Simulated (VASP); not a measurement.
Level of theory: vdW-DF2, VASP's PBE PAW potentials (set 64) (plane waves; VASP).

The input files of a VASP run:

POSCAR:
```
Tm
11.1785730
  0.1610837282  -0.2790052082   0.0000000000
  0.1610837282   0.2790052082   0.0000000000
  0.0000000000   0.0000000000   0.4999999925
Tm
2
direct
  0.3333330000   0.6666670000   0.2500000000
  0.6666670000   0.3333330000   0.7500000000
```

**INCAR**
```
ALGO=Normal
ISMEAR=0
ZAB_VDW=-1.8867
SIGMA=0.05   # width (eV)
PREC=Accurate
GGA=ML
EDIFF=1E-7
ICHARG=11   # fixed density
LASPH=.True.
ENCUT=520
LREAL=.False.   # projection in real space or not
LCHARG=.False.
NELM=100   # most electronic steps
LMAXMIX=6   # l cut-off of mixed one-centre charges
LUSE_VDW=.True.
LORBIT=11   # lm-projected
LWAVE=.False.
SYSTEM=Tm
AGGAC=0.0
```

**KPOINTS**
```
k-points along high-symmetry lines
10
Line-mode
Reciprocal
  0.000000   0.000000   0.000000 ! GAMMA
 -0.000000   0.500000   0.000000 ! M

 -0.000000   0.500000   0.000000 ! M
 -0.333333   0.666667   0.000000 ! K

 -0.333333   0.666667   0.000000 ! K
  0.000000   0.000000   0.000000 ! GAMMA

  0.000000   0.000000   0.000000 ! GAMMA
  0.000000   0.000000   0.500000 ! A

  0.000000   0.000000   0.500000 ! A
 -0.000000   0.500000   0.500000 ! L

 -0.000000   0.500000   0.500000 ! L
 -0.333333   0.666667   0.500000 ! H

 -0.333333   0.666667   0.500000 ! H
  0.000000   0.000000   0.500000 ! A

 -0.000000   0.500000   0.500000 ! L
 -0.000000   0.500000   0.000000 ! M

 -0.333333   0.666667   0.500000 ! H
 -0.333333   0.666667   0.000000 ! K
```

POTCAR, in this order: Tm_3 (PBE.64 set). Program: vasp_std. Read from the step before: CHGCAR.

The resulting files:

### OSZICAR
```
       N       E                     dE             d eps       ncg     rms          rms(c)
DAV:   1     0.725567461648E+02    0.72557E+02   -0.84735E+03  2348   0.129E+03
DAV:   2     0.197872623479E+01   -0.70578E+02   -0.69604E+02  2446   0.405E+02
DAV:   3    -0.280114168521E+01   -0.47799E+01   -0.42885E+01  3823   0.618E+01
DAV:   4    -0.293762118468E+01   -0.13648E+00   -0.13421E+00  3763   0.929E+00
DAV:   5    -0.293939386306E+01   -0.17727E-02   -0.17704E-02  3316   0.935E-01
DAV:   6    -0.293946081567E+01   -0.66953E-04   -0.66942E-04  3810   0.165E-01
DAV:   7    -0.293946184091E+01   -0.10252E-05   -0.10250E-05  3499   0.166E-02
DAV:   8    -0.293946186077E+01   -0.19861E-07   -0.19837E-07  2896   0.228E-03
   1 F= -.29394619E+01 E0= -.29370593E+01  d E =-.480507E-02
```

File OUTCAR:
```
 val. band max:        2.8815243648   @ k =   0.0000   0.5000   0.3889

 cond. band min:       2.9023129734   @ k =  -0.2593   0.5185   0.5000



 k-point     1 :       0.0000    0.0000    0.0000
  band No.  band energies     occupation
      1     -22.8818      2.00000
      2     -22.4632      2.00000
      3     -22.4632      2.00000
      4     -22.3766      2.00000
      5     -22.3766      2.00000
      6     -22.3349      2.00000
      7      -2.7337      2.00000
      8       0.5760      2.00000
      9       3.8028      0.00000
     10       4.6947      0.00000
     11       4.6948      0.00000
     12       5.1578      0.00000
     13       5.3895      0.00000

 k-point     2 :       0.0000    0.0556    0.0000
  band No.  band energies     occupation
      1     -22.8769      2.00000
      2     -22.4727      2.00000
      3     -22.4666      2.00000
      4     -22.3868      2.00000
      5     -22.3778      2.00000
      6     -22.3374      2.00000
      7      -2.6629      2.00000
      8       0.6468      2.00000
      9       3.7298      0.00000
     10       4.4973      0.00000
     11       4.7607      0.00000
     12       5.2825      0.00000
     13       5.3363      0.00000

 k-point     3 :       0.0000    0.1111    0.0000
  band No.  band energies     occupation
      1     -22.8624      2.00000
      2     -22.5002      2.00000
      3     -22.4762      2.00000
      4     -22.4159      2.00000
      5     -22.3814      2.00000
      6     -22.3449      2.00000
      7      -2.4539      2.00000
      8       0.8515      2.00000
      9       3.5286      0.00000
     10       4.1300      0.00000
     11       4.9573      0.00000
     12       5.0603      0.00000
     13       5.5252      0.00000

 k-point     4 :       0.0000    0.1667    0.0000
  band No.  band energies     occupation
      1     -22.8393      2.00000
      2     -22.5425      2.00000
      3     -22.4905      2.00000
      4     -22.4596      2.00000
...
```

The 4f electrons are frozen in the core of the lanthanide potential, so 4f levels and their magnetism are missing. Tm is a metal here: bands cross the Fermi level, and the "val. band max" and "cond. band min" lines are only the nearest filled and empty levels on this k-path, not the edges of a gap. The density is held fixed in this step, so its total energy and stress have no physical meaning.

The compound is Tm in the hcp structure. It was relaxed first.
